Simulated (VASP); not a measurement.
# LuCd (Pm-3m) in VASP: single point with r2SCAN

Aim: the single point of LuCd with r2SCAN.

Program: VASP 6.6.1. These are calculated values, not measurements. Logs are shortened: lines on timing, memory, paths and dates and some standing lists are left out, and cuts for length are marked.

## (1) The cell of the first run

It takes space group Pm-3m (No. 221, cubic). Conventional cell: a = 3.642 Å, b = 3.642 Å, c = 3.642 Å, α = 90.00°, β = 90.00°, γ = 90.00°. Within 4.2 Å of Lu (site symmetry m-3m) lie 8 Cd at 3.15 Å and 6 Lu at 3.64 Å. Within 4.2 Å of Cd (site symmetry m-3m) lie 8 Lu at 3.15 Å and 6 Cd at 3.64 Å.

## (2) Single point, r2SCAN

File POSCAR:

```
LuCd
1.0
    3.6419631451      0.0000000000      0.0000000000
    0.0000000000      3.6419631451      0.0000000000
    0.0000000000      0.0000000000      3.6419631451
Lu Cd
1 1
Direct
    0.0000000000      0.0000000000      0.0000000000
    0.5000000000      0.5000000000      0.5000000000
```

File INCAR.step1:

```
SYSTEM = LuCd
  PREC = Accurate
  ENCUT = 660
  ISMEAR = -1
  SIGMA = 0.1
  LREAL = .FALSE.
  LASPH = .TRUE.
  NELM = 120
  NBANDS = 26
  GGA = PE
  ALGO = Normal
  EDIFF = 1E-5
  LWAVE = .TRUE.
  LCHARG = .FALSE.
  GGA_COMPAT = .FALSE.
```

File INCAR.step2:

```
SYSTEM = LuCd
  PREC = Accurate
  ENCUT = 660
  EDIFF = 1E-6
  ISMEAR = -1
  SIGMA = 0.1
  LREAL = .FALSE.
  LASPH = .TRUE.
  NELM = 120
  ALGO = Normal
  ISIF = 2
  LWAVE = .FALSE.
  LCHARG = .FALSE.
  METAGGA = R2SCAN
  LMIXTAU = .TRUE.
  NBANDS = 26
  ISTART = 1
  GGA_COMPAT = .FALSE.
```

File KPOINTS:

```
regular mesh
0
G
  7 7 7
  0 0 0
```

Potentials or basis: VASP PAW PBE potentials, release 64 (Lu, Cd).

Started as:

```console
$ cat potpaw_PBE.64/Lu/POTCAR potpaw_PBE.64/Cd/POTCAR > POTCAR
$ cp INCAR.step1 INCAR
$ mpirun -np 1 vasp_std > vasp.out
$ cp INCAR.step2 INCAR
$ mpirun -np 1 vasp_std > vasp.out
```

OUTCAR:

```text
SYSTEM = LuCd
   PREC = Accurate
   ENCUT = 660
   EDIFF = 1E-6
   ISMEAR = -1
   LREAL = .FALSE.
   LASPH = .TRUE.
   NELM = 120
   ISIF = 2
   METAGGA = R2SCAN
   ISTART = 1

 ion  position               nearest neighbor table
   1  0.000  0.000  0.000-   2 3.15   2 3.15   2 3.15   2 3.15   2 3.15   2 3.15   2 3.15   2 3.15

   2  0.500  0.500  0.500-   1 3.15   1 3.15   1 3.15   1 3.15   1 3.15   1 3.15   1 3.15   1 3.15

  LATTYP: Found a simple cubic cell.
 ALAT       =     3.6419631451

  Lattice vectors:

 A1 = (   3.6419631451,   0.0000000000,   0.0000000000)
 A2 = (   0.0000000000,   3.6419631451,   0.0000000000)
 A3 = (   0.0000000000,   0.0000000000,   3.6419631451)

Analysis of symmetry for initial positions (statically):
=====================================================================
 Subroutine PRICEL returns:
 Original cell was already a primitive cell.

 Routine SETGRP: Setting up the symmetry group for a
 simple cubic supercell.

 Subroutine GETGRP returns: Found 48 space group operations
 (whereof 48 operations were pure point group operations)
 out of a pool of 48 trial point group operations.

The static configuration has the point symmetry O_h .

Analysis of symmetry for dynamics (positions and initial velocities):
=====================================================================
 Subroutine PRICEL returns:
 Original cell was already a primitive cell.

 Routine SETGRP: Setting up the symmetry group for a
 simple cubic supercell.

 Subroutine GETGRP returns: Found 48 space group operations
 (whereof 48 operations were pure point group operations)
 out of a pool of 48 trial point group operations.

The dynamic configuration has the point symmetry O_h .

 Subroutine INISYM returns: Found 48 space group operations
 (whereof 48 operations are pure point group operations),
 and found     1 'primitive' translations

----------------------------------------------------------------------------------------

                                     Primitive cell

  volume of cell :      48.3066

  direct lattice vectors                    reciprocal lattice vectors
     3.641963145  0.000000000  0.000000000     0.274577188  0.000000000  0.000000000
     0.000000000  3.641963145  0.000000000     0.000000000  0.274577188  0.000000000
     0.000000000  0.000000000  3.641963145     0.000000000  0.000000000  0.274577188

  length of vectors
     3.641963145  3.641963145  3.641963145     0.274577188  0.274577188  0.274577188

  position of ions in fractional coordinates (direct lattice)
     0.000000000  0.000000000  0.000000000
     0.500000000  0.500000000  0.500000000

  ion indices of the primitive-cell ions
   primitive index   ion index
                 1           1
                 2           2

----------------------------------------------------------------------------------------

 KPOINTS: regular mesh

Automatic generation of k-mesh.
 Grid dimensions read from file:
 generate k-points for:    7    7    7

 Generating k-lattice:

  Cartesian coordinates                     Fractional coordinates (reciprocal lattice)
     0.039225313  0.000000000  0.000000000     0.142857143  0.000000000  0.000000000
     0.000000000  0.039225313  0.000000000     0.000000000  0.142857143  0.000000000
     0.000000000  0.000000000  0.039225313     0.000000000  0.000000000  0.142857143

  Length of vectors
     0.039225313  0.039225313  0.039225313

  Shift w.r.t. Gamma in fractional coordinates (k-lattice)
     0.000000000  0.000000000  0.000000000

 Subroutine IBZKPT returns following result:
 ===========================================

 Found     20 irreducible k-points:

 Following reciprocal coordinates:
            Coordinates               Weight
  0.000000  0.000000  0.000000      1.000000
  0.142857  0.000000  0.000000      6.000000
  0.285714  0.000000  0.000000      6.000000
  0.428571  0.000000  0.000000      6.000000
  0.142857  0.142857  0.000000     12.000000
  0.285714  0.142857  0.000000     24.000000
[... 12 lines left out ...]
  0.428571  0.428571  0.285714     24.000000
  0.428571  0.428571  0.428571      8.000000
   k-points           NKPTS =     20   k-points in BZ     NKDIM =     20   number of bands    NBANDS=     26
   number of dos      NEDOS =    301   number of ions     NIONS =      2
   total plane-waves  NPLWV =  32768
   dimension x,y,z NGX =    32 NGY =   32 NGZ =   32
   dimension x,y,z NGXF=    64 NGYF=   64 NGZF=   64
   ions per type =               1   1
   NGX,Y,Z   is equivalent  to a cutoff of  14.61, 14.61, 14.61 a.u.
   NGXF,Y,Z  is equivalent  to a cutoff of  29.21, 29.21, 29.21 a.u.
 SYSTEM =  LuCd
   PREC   = accura    normal or accurate (medium, high low for compatibility)
   ISTART =      1    job   : 0-new  1-cont  2-samecut
   ICHARG =      0    charge: 1-file 2-atom 10-const
   ISPIN  =      1    spin polarized calculation?
   LNONCOLLINEAR =      F non collinear calculations
   LSORBIT =      F    spin-orbit coupling
   LASPH  =      T    aspherical Exc in radial PAW
   ENCUT  =  660.0 eV  48.51 Ry    6.96 a.u.   7.63  7.63  7.63*2*pi/ulx,y,z
   NELM   =    120;   NELMIN=  2; NELMDL=  0     # of ELM steps
   EDIFF  = 0.1E-05   stopping-criterion for ELM
   LREAL  =      F    real-space projection
   EDIFFG = 0.1E-04   stopping-criterion for IOM
   NSW    =      0    number of steps for IOM
   IBRION =     -1    ionic relax: 0-MD 1-quasi-New 2-CG
   NFREE  =      0    steps in history (QN), initial steepest desc. (CG)
   ISIF   =      2    stress and relaxation
   ISYM   =      2    0-nonsym 1-usesym 2-fastsym
   POTIM  = 0.5000    time-step for ionic-motion
   TEBEG  =    0.0;   TEEND  =   0.0 temperature during run
   PSTRESS=    0.0 pullay stress
   NELECT =      37.0000    total number of electrons
   NUPDOWN=      -1.0000    fix difference up-down
   EMIN   =  10.00;   EMAX   =-10.00  energy-range for DOS
   EFERMI =   0.00;   METHOD = LEGACY
   ISMEAR =    -1;   SIGMA  =   0.10  broadening in eV -4-tet -1-fermi 0-gaus
   EFERMI_NEDOS =   21; number of points for ismear=-14 and -15
   IALGO  =     38    algorithm
   IMIX   =      4    mixing-type and parameters
     AMIX     =   0.40;   BMIX     =  1.00
     AMIX_MAG =   1.60;   BMIX_MAG =  1.00
  volume/ion in A,a.u.               =      24.15       162.99
  Fermi-wavevector in a.u.,A,eV,Ry     =   1.497867  2.830558 30.526098  2.243605
  Thomas-Fermi vector in A             =   2.609699
   LORBIT       =      0    0 simple, 1 ext, 2 COOP (PROOUT), +10 PAW based schemes
   METAGGA = R2SCAN    functional components
   LHFCALC =     F    Hartree Fock is set to
   AEXX    =    0.0000 exact exchange contribution
   IVDW    =     0    specifies the selected vdW correction
   LEPSILON=     F    determine dielectric tensor
   LRPA    =     F    only Hartree local field effects (RPA)
 non-spin polarized calculation
  energy-cutoff  :      660.00
  volume of cell :       48.31
 maximum number of plane-waves:      1875
 NGX is ok and might be reduce to    32
   NGX = 15   NGY = 15   NGZ = 15

 number of electron      36.9999996 magnetization

 Free energy of the ion-electron system (eV)
  ---------------------------------------------------
  ext. energy  EPLUGINS =         0.00000000
  ---------------------------------------------------
  free energy    TOTEN  =       -58.87556055 eV

  energy without entropy =      -58.83591051  energy(sigma->0) =      -58.85573553

 E-fermi :   2.8305     XC(G=0): -12.0352

 val. band max:        2.8282521188   @ k =   0.4286   0.2857   0.0000
 cond. band min:       2.8868586503   @ k =   0.1429   0.0000   0.0000
 fundamental gap:      0.0586065315
 Fermi energy:         2.8305495094

 k-point     1 :       0.0000    0.0000    0.0000
  band No.  band energies     occupation
      1     -55.7170      2.00000
      2     -25.6443      2.00000
      3     -25.6443      2.00000
      4     -25.6443      2.00000
      5      -6.4760      2.00000
      6      -6.4760      2.00000
[... 18 lines left out ...]
     25       7.6058      0.00000
     26      11.9900      0.00000

 k-point     2 :       0.1429    0.0000    0.0000
  band No.  band energies     occupation
      1     -55.7160      2.00000
      2     -25.6758      2.00000
      3     -25.6419      2.00000
      4     -25.6419      2.00000
      5      -6.4611      2.00000
      6      -6.4100      2.00000
[... 18 lines left out ...]
     25       9.2062      0.00000
     26      13.0119      0.00000

 k-point     3 :       0.2857    0.0000    0.0000
  band No.  band energies     occupation
      1     -55.7139      2.00000
      2     -25.7458      2.00000
      3     -25.6365      2.00000
      4     -25.6365      2.00000
      5      -6.4273      2.00000
      6      -6.2672      2.00000
[... 18 lines left out ...]
     25      11.0541      0.00000
     26      12.6092      0.00000

 k-point     4 :       0.4286    0.0000    0.0000
  band No.  band energies     occupation
      1     -55.7122      2.00000
      2     -25.8011      2.00000
      3     -25.6322      2.00000
      4     -25.6322      2.00000
      5      -6.4000      2.00000
      6      -6.1989      2.00000
[... 18 lines left out ...]
     25      13.0184      0.00000
     26      13.0254      0.00000

 k-point     5 :       0.1429    0.1429    0.0000
  band No.  band energies     occupation
      1     -55.7151      2.00000
      2     -25.6749      2.00000
      3     -25.6711      2.00000
      4     -25.6394      2.00000
      5      -6.4247      2.00000
      6      -6.3662      2.00000
[... 18 lines left out ...]
     25      10.0617      0.00000
     26      13.7081      0.00000

 k-point     6 :       0.2857    0.1429    0.0000
  band No.  band energies     occupation
      1     -55.7130      2.00000
      2     -25.7421      2.00000
      3     -25.6666      2.00000
      4     -25.6338      2.00000
      5      -6.3882      2.00000
      6      -6.2308      2.00000
[... 311 lines left out ...]
 k-point    17 :       0.2857    0.2857    0.2857
  band No.  band energies     occupation
      1     -55.7079      2.00000
      2     -25.7257      2.00000
      3     -25.7217      2.00000
      4     -25.7217      2.00000
      5      -6.3425      2.00000
      6      -6.2657      2.00000
[... 18 lines left out ...]
     25      10.3424      0.00000
     26      11.4253      0.00000

 k-point    18 :       0.4286    0.2857    0.2857
  band No.  band energies     occupation
      1     -55.7063      2.00000
      2     -25.7752      2.00000
      3     -25.7176      2.00000
      4     -25.7167      2.00000
      5      -6.3957      2.00000
      6      -6.2995      2.00000
[... 18 lines left out ...]
     25      11.1815      0.00000
     26      11.5997      0.00000

 k-point    19 :       0.4286    0.4286    0.2857
  band No.  band energies     occupation
      1     -55.7047      2.00000
      2     -25.7691      2.00000
      3     -25.7685      2.00000
      4     -25.7117      2.00000
      5      -6.4145      2.00000
      6      -6.3140      2.00000
[... 18 lines left out ...]
     25       9.7724      0.00000
     26      12.3676      0.00000

 k-point    20 :       0.4286    0.4286    0.4286
  band No.  band energies     occupation
      1     -55.7030      2.00000
      2     -25.7635      2.00000
      3     -25.7632      2.00000
      4     -25.7632      2.00000
      5      -6.3709      2.00000
      6      -6.3445      2.00000
[... 18 lines left out ...]
     25       9.5349      0.00000
     26      10.6603      0.00000

------------------------ aborting loop because EDIFF is reached ----------------------------------------

  FORCE on cell =-STRESS in cart. coord.  units (eV):
  Direction    XX          YY          ZZ          XY          YZ          ZX
  --------------------------------------------------------------------------------------
  -------------------------------------------------------------------------------------
  Total        0.0616116      0.0616116      0.0616116      0.0000000      0.0000000     -0.0000000
  in kB        2.0434624      2.0434624      2.0434624      0.0000000      0.0000000     -0.0000000
  external PRESSURE =       2.0434624 kB  Pullay stress =       0.0000000 kB

 VOLUME and BASIS-vectors are now :
 -----------------------------------------------------------------------------
  energy-cutoff  :      660.00
  volume of cell :       48.31
      direct lattice vectors                 reciprocal lattice vectors
     3.641963145  0.000000000  0.000000000     0.274577188  0.000000000  0.000000000
     0.000000000  3.641963145  0.000000000     0.000000000  0.274577188  0.000000000
     0.000000000  0.000000000  3.641963145     0.000000000  0.000000000  0.274577188

 POSITION                                       TOTAL-FORCE (eV/Angst)
 -----------------------------------------------------------------------------------
      0.00000      0.00000      0.00000         0.000000      0.000000      0.000000
      1.82098      1.82098      1.82098         0.000000      0.000000      0.000000
 -----------------------------------------------------------------------------------
    total drift:                                0.000000      0.000000     -0.000000

  FREE ENERGIE OF THE ION-ELECTRON SYSTEM (eV)
  ---------------------------------------------------
  free  energy   TOTEN  =       -58.8755605529 eV

  energy  without entropy=      -58.8359105096  energy(sigma->0) =      -58.85573553
```

Wall time 66 s (1 thread of Intel Xeon 8481C, shared host); peak memory 0.22 GiB.

Results:

| Quantity | Value |
| --- | --- |
| Free energy | -58.8756 eV |
| Pressure | 0.2 GPa |
| Band gap on the k mesh | zero (an odd number of electrons rules out a gap without spin polarisation) |

Caveat: the PAW data sets were made with another functional, which shifts forces and pressure a little; spin-orbit coupling is left out, which moves the levels of the heavy elements.

The gap in the log of VASP goes by the Fermi energy; the results here count the filled bands.